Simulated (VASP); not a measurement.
Given:

```
CELL_PARAMETERS angstrom
      3.58953     0.00000     0.00000
     -1.79477     3.10863     0.00000
      0.00000     0.00000    16.91848
ATOMIC_POSITIONS crystal
  W  0.00000 0.00000 0.50000
  S  0.33333 0.66667 0.58625
  S  0.66667 0.33333 0.41375
```

Calculation: PBE GGA, VASP's PBE PAW potentials (set 64) (plane waves; VASP). Numerical set-up: 300 eV cut-off, 7×7×1 Γ-centred mesh, Fermi-Dirac smearing of 0.050 eV, potentials W_sv S.

The cell holds a wide vacuum, so values per volume refer to the whole cell.

Problem. What does the run give for the energy per atom (σ→0), largest force?

Solution. 
```json
{
 "energy per atom (σ→0)": "-7.352 eV/atom",
 "largest_force": "0.957 eV/Å"
}
```

The cell is a sheet with vacuum, built from a generated structure.
